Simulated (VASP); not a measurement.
```
CELL_PARAMETERS angstrom
      4.37736     0.00000     0.00000
     -2.18868     3.79090     0.00000
      0.00000     0.00000     4.72110
ATOMIC_POSITIONS crystal
  Sr 0.00000 0.00000 0.00000
  Ga 0.33333 0.66667 0.46321
  Ga 0.66667 0.33333 0.53679
  H  0.33333 0.66667 0.10783
  H  0.66667 0.33333 0.89217
```

The base run (VASP): PBE GGA, plane waves, VASP's PBE PAW potentials (set 64). Run with 400 eV cut-off, 7×7×6 Γ-centred mesh, first-order Methfessel-Paxton smearing of 0.10 eV, potentials Sr_sv Ga_d H.

One setting is varied; ΔE counts from the most expensive setting. The base run took about 50 core-seconds. Times come from single runs on busy shared machines, so they are rough: good to a factor of about 2.

The pressure holds a Pulay error that falls with the cut-off, as the column shows.

```csv
setting,cost over the base run,electronic steps,ΔE (meV/atom),pressure (GPa)
ENCUT = 225,about 1/2,12,62.1,-11.91
ENCUT = 275,within a factor of 2,12,8.4,-0.34
ENCUT = 425,within a factor of 2,13,1.5,1.09
base run,reference,13,2.1,0.99
ENCUT = 500,within a factor of 2,12,0.2,1.31
ENCUT = 550,within a factor of 2,13,0.0,1.39
ENCUT = 650,within a factor of 2,12,0.0,1.36
```

Left out are runs that failed, have no time on record or changed the cell.

The structure comes from a computed database's Ga2SrH2 entry (P-3m1); how it stands against other phases isn't given here. The cell was not relaxed at this level.
